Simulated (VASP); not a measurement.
# TiAs in VASP: further runs, part 2 of 2

VASP 6.6.1. Earlier steps stand in the parts before.

### Step 3. Single point, PBEsol (23.91 Å³/atom)

This run uses another cell than the first one, of 23.91 Å³/atom.

File INCAR:

```
SYSTEM = TiAs
ALGO     = Normal         ! electronic algorithm
EDIFF    = 1E-6           ! SCF threshold, eV
ENCUT    = 520            ! plane-wave cutoff, eV
GGA      = PS             ! functional
ISIF     = 2              ! what is computed and relaxed
ISMEAR   = 0              ! smearing method
LASPH    = .True.         ! aspherical terms in the spheres
LCHARG   = .False.        ! write CHGCAR
LREAL    = .False.        ! projectors in reciprocal space
LWAVE    = .False.        ! write WAVECAR
NBANDS   = 16             ! bands
NELM     = 80             ! most SCF steps
PREC     = Accurate       ! precision mode
SIGMA    = 0.05           ! smearing width, eV
```

File KPOINTS:

```
k-points
0
Gamma
  10 10 10
  0 0 0
```

File POSCAR:

```
TiAs
1.0
    0.0000000000      2.8810499156      2.8810499156
    2.8810499156      0.0000000000      2.8810499156
    2.8810499156      2.8810499156      0.0000000000
Ti As
1 1
Direct
    0.0000000000      0.0000000000      0.0000000000
    0.2500000000      0.2500000000      0.2500000000
```

Potentials or basis: VASP PAW PBE potentials, release 64 (Ti_sv, As).

Started as:

```bash
> cat potpaw_PBE.64/Ti_sv/POTCAR potpaw_PBE.64/As/POTCAR > POTCAR
> mpirun -np 1 vasp_std > vasp.out
```

OUTCAR:

```text
SYSTEM = TiAs
   EDIFF = 1E-6
   ENCUT = 520
   GGA = PS
   ISIF = 2
   ISMEAR = 0
   LASPH = .True.
   LREAL = .False.
   NELM = 80
   PREC = Accurate

 ion  position               nearest neighbor table
   1  0.000  0.000  0.000-   2 2.50   2 2.50   2 2.50   2 2.50
   2  0.250  0.250  0.250-   1 2.50   1 2.50   1 2.50   1 2.50

  LATTYP: Found a face centered cubic cell.
 ALAT       =     5.7620998312

  Lattice vectors:

 A1 = (   0.0000000000,   2.8810499156,   2.8810499156)
[... 641 lines left out ...]

------------------------ aborting loop because EDIFF is reached ----------------------------------------

  FORCE on cell =-STRESS in cart. coord.  units (eV):
  Direction    XX          YY          ZZ          XY          YZ          ZX
  --------------------------------------------------------------------------------------
  -------------------------------------------------------------------------------------
  Total       -0.8029108     -0.8029108     -0.8029108      0.0000000      0.0000000      0.0000000
  in kB      -26.8964843    -26.8964843    -26.8964843      0.0000000      0.0000000      0.0000000
  external PRESSURE =     -26.8964843 kB  Pullay stress =       0.0000000 kB

 VOLUME and BASIS-vectors are now :
 -----------------------------------------------------------------------------
  energy-cutoff  :      520.00
  volume of cell :       47.83
      direct lattice vectors                 reciprocal lattice vectors
     0.000000000  2.881049916  2.881049916    -0.173547844  0.173547844  0.173547844
     2.881049916  0.000000000  2.881049916     0.173547844 -0.173547844  0.173547844
     2.881049916  2.881049916  0.000000000     0.173547844  0.173547844 -0.173547844

 POSITION                                       TOTAL-FORCE (eV/Angst)
 -----------------------------------------------------------------------------------
      0.00000      0.00000      0.00000         0.000000      0.000000      0.000000
      1.44052      1.44052      1.44052        -0.000000     -0.000000     -0.000000
 -----------------------------------------------------------------------------------
    total drift:                                0.000000      0.000000      0.000000

  FREE ENERGIE OF THE ION-ELECTRON SYSTEM (eV)
  ---------------------------------------------------
  free  energy   TOTEN  =       -13.8971766479 eV

  energy  without entropy=      -13.8949499200  energy(sigma->0) =      -13.89606328
```

OSZICAR:

```text
N       E                     dE             d eps       ncg     rms          rms(c)
DAV:   1     0.127944429209E+03    0.12794E+03   -0.77570E+03  1504   0.102E+03
DAV:   2    -0.752619888665E+01   -0.13547E+03   -0.13001E+03  1552   0.292E+02
DAV:   3    -0.163612756803E+02   -0.88351E+01   -0.87184E+01  2432   0.737E+01
DAV:   4    -0.165998335629E+02   -0.23856E+00   -0.23834E+00  1680   0.110E+01
DAV:   5    -0.166080442853E+02   -0.82107E-02   -0.82099E-02  2344   0.178E+00    0.104E+01
DAV:   6    -0.141694635289E+02    0.24386E+01   -0.11266E+01  1904   0.350E+01    0.507E+00
DAV:   7    -0.139183623033E+02    0.25110E+00   -0.17489E+00  1512   0.151E+01    0.225E+00
DAV:   8    -0.139524609843E+02   -0.34099E-01   -0.32062E-01  2088   0.620E+00    0.166E+00
DAV:   9    -0.138968378826E+02    0.55623E-01   -0.15133E-01  1672   0.458E+00    0.172E-01
DAV:  10    -0.138971512568E+02   -0.31337E-03   -0.62847E-03  1824   0.747E-01    0.101E-01
DAV:  11    -0.138974626167E+02   -0.31136E-03   -0.96949E-04  2128   0.317E-01    0.124E-01
DAV:  12    -0.138971745156E+02    0.28810E-03   -0.72184E-04  1840   0.315E-01    0.891E-03
DAV:  13    -0.138971765201E+02   -0.20045E-05   -0.25215E-05  1896   0.433E-02    0.290E-03
DAV:  14    -0.138971766479E+02   -0.12783E-06   -0.39944E-07  1568   0.606E-03
   1 F= -.13897177E+02 E0= -.13896063E+02  d E =-.222673E-02
```

stdout:

```text
POSCAR found type information on POSCAR TiAs
 POSCAR found :  2 types and       2 ions
 scaLAPACK will be used
 -----------------------------------------------------------------------------
|                                                                             |
|                                                                             |
|     You enforced a specific xc type in the INCAR file but a different       |
|     I HOPE YOU KNOW WHAT YOU ARE DOING!                                     |
|                                                                             |
 -----------------------------------------------------------------------------

 LDA part: xc-table for (Slater+PW92), standard interpolation
 POSCAR, INCAR and KPOINTS ok, starting setup
 FFT: planning ... GRIDC
 FFT: planning ... GRID_SOFT
 FFT: planning ... GRID
 WAVECAR not read
 entering main loop
```

Run time: 59 s. Hardware: 1 thread of AMD EPYC 7R13, shared host; peak memory 0.16 GiB.

What came out:

- Free energy: -13.8972 eV
- Pressure: -2.7 GPa
- Band gap on the k mesh: zero (an odd number of electrons rules out a gap without spin polarisation)

Caveat: the PAW data sets were made with another functional, which shifts forces and pressure a little.

### Step 4. Single point, PBEsol

This run uses another cell than the first one, of 22.76 Å³/atom.

File INCAR:

```
SYSTEM = TiAs
  PREC = Accurate
  ENCUT = 520
  EDIFF = 1E-7
  ISMEAR = 0
  SIGMA = 0.05
  LREAL = .FALSE.
  LASPH = .TRUE.
  NELM = 60
  ALGO = Normal
  ISIF = 2
  LWAVE = .FALSE.
  LCHARG = .FALSE.
  GGA = PS
  NBANDS = 16
```

File KPOINTS:

```
Automatic mesh
0
G
  10 10 10
  0 0 0
```

File POSCAR:

```
TiAs
1.0
    0.0000000000      2.8151931529      2.8436294474
    2.8436294474      0.0000000000      2.8436294474
    2.8436294474      2.8151931529      0.0000000000
Ti As
1 1
Direct
    0.0000000000      0.0000000000      0.0000000000
    0.2500000000      0.2500000000      0.2500000000
```

Started as:

```bash
> cat potpaw_PBE.64/Ti_sv/POTCAR potpaw_PBE.64/As/POTCAR > POTCAR
> mpirun -np 1 vasp_std > vasp.out
```

It took 2.3 min on 1 thread of AMD EPYC 7R13, shared host; peak memory 0.19 GiB.

The run converged. Its results:

| Item | Value |
| --- | --- |
| Free energy | -13.9096 eV |
| Pressure | 1.1 GPa |
| Band gap on the k mesh | zero (an odd number of electrons rules out a gap without spin polarisation) |

Stress tensor (GPa, compression positive):
```
1.02 0.00 0.00
0.00 1.18 0.00
0.00 0.00 1.02
```

Levels at points of the mesh, in eV from the Fermi level:
| k point | band 5 | band 6 | band 7 | band 8 | band 9 | band 10 | band 11 | band 12 | band 13 | band 14 |
| --- | --- | --- | --- | --- | --- | --- | --- | --- | --- | --- |
| (0.00, 0.00, 0.00) | -11.61 | -2.57 | -2.57 | -2.55 | 0.40 | 0.44 | 3.06 | 4.87 | 4.87 | 4.91 |
| (0.50, 0.00, 0.00) | -10.60 | -4.25 | -2.30 | -2.26 | 0.64 | 0.65 | 0.80 | 2.99 | 3.03 | 4.91 |
| (0.50, 0.50, 0.00) | -10.27 | -4.34 | -1.80 | -1.78 | -0.64 | 0.90 | 0.97 | 1.31 | 1.33 | 5.49 |
| (0.50, 0.00, 0.50) | -10.25 | -4.31 | -1.84 | -1.84 | -0.61 | 0.91 | 0.99 | 1.31 | 1.31 | 5.43 |

Caveat: the PAW data sets were made with another functional, which shifts forces and pressure a little.

### Step 5. Single point, PBEsol (atom 1 (Ti) moved 0.05 Å along y)

File INCAR:

```
SYSTEM = TiAs
ALGO = Normal ; EDIFF = 1E-6
ENCUT = 520 ; GGA = PS
ISIF = 2 ; ISMEAR = 0
LASPH = .TRUE. ; LCHARG = .FALSE.
LREAL = .FALSE. ; LWAVE = .FALSE.
NBANDS = 16 ; NELM = 60
PREC = Accurate ; SIGMA = 0.05
```

File KPOINTS:

```
k-points
0
G
  10 10 10
  0 0 0
```

File POSCAR:

```
TiAs
1.0
    0.0000000000      2.8436294474      2.8436294474
    2.8436294474      0.0000000000      2.8436294474
    2.8436294474      2.8436294474      0.0000000000
Ti As
1 1
Direct
    0.0087915815     -0.0087915815      0.0087915815
    0.2500000000      0.2500000000      0.2500000000
```

Started as:

```bash
> cat potpaw_PBE.64/Ti_sv/POTCAR potpaw_PBE.64/As/POTCAR > POTCAR
> mpirun -np 1 vasp_std > vasp.out
```

Wall time 3.3 min (1 thread of AMD EPYC 7R13, shared host); peak memory 0.24 GiB.

Results (log left out):

* Free energy: -13.9004 eV
* Pressure: 0.4 GPa
* Largest force: 0.455 eV/Å
* Band gap on the k mesh: zero (an odd number of electrons rules out a gap without spin polarisation)

Forces on the atoms (eV/Å):
```
Ti   0.000 -0.455  0.000
As   0.000  0.455  0.000
```

Stress tensor (GPa, compression positive):
```
0.42 0.00 2.18
0.00 0.27 0.00
2.18 0.00 0.42
```

Levels at points of the mesh, in eV from the Fermi level:
| k point | band 4 | band 5 | band 6 | band 7 | band 8 | band 9 | band 10 | band 11 | band 12 | band 13 |
| --- | --- | --- | --- | --- | --- | --- | --- | --- | --- | --- |
| (0.00, 0.00, 0.00) | -33.67 | -11.58 | -2.60 | -2.55 | -2.49 | 0.41 | 0.41 | 2.99 | 4.68 | 4.83 |
| (0.50, 0.00, 0.00) | -33.68 | -10.60 | -4.23 | -2.33 | -2.30 | 0.60 | 0.66 | 0.84 | 3.00 | 3.10 |
| (0.00, 0.50, 0.00) | -33.68 | -10.58 | -4.23 | -2.24 | -2.20 | 0.58 | 0.65 | 0.72 | 2.83 | 2.94 |
| (0.50, 0.50, 0.00) | -33.68 | -10.25 | -4.30 | -1.81 | -1.81 | -0.62 | 0.89 | 0.95 | 1.29 | 1.30 |
| (0.50, 0.00, 0.50) | -33.68 | -10.26 | -4.30 | -1.87 | -1.74 | -0.63 | 0.89 | 0.95 | 1.23 | 1.36 |

Caveat: the cell differs from its parent crystal (atom 1 (Ti) moved 0.05 Å along y); the PAW data sets were made with another functional, which shifts forces and pressure a little.

### Step 6. The runs side by side

| cell | gap on the mesh (eV) | pressure (GPa) |
| --- | --- | --- |
| a = 4.048 Å, angles 60.0°, 2 atoms, atomic positions A | none | -1.3 |
| a = 4.074 Å, angles 60.0°, 2 atoms, atomic positions A | none | -2.7 |
| a = 4.001, b = 4.021 Å, angles 59.8, 60.3, 59.8°, 2 atoms, atomic positions A | none | 1.1 |
| a = 4.021 Å, angles 60.0°, 2 atoms, atomic positions B | none | 0.4 |

Alike in all rows: task single point; level PBEsol; potentials or basis VASP PAW PBE potentials, release 64 (Ti_sv, As); no spin polarisation; k mesh 10 × 10 × 10; cutoff (eV) 520; smearing gaussian 0.05 eV.

Caveats: the PAW data sets were made with another functional, which shifts forces and pressure a little.

Total energies depend on the potentials used, so only differences within one code and one set of settings carry meaning.
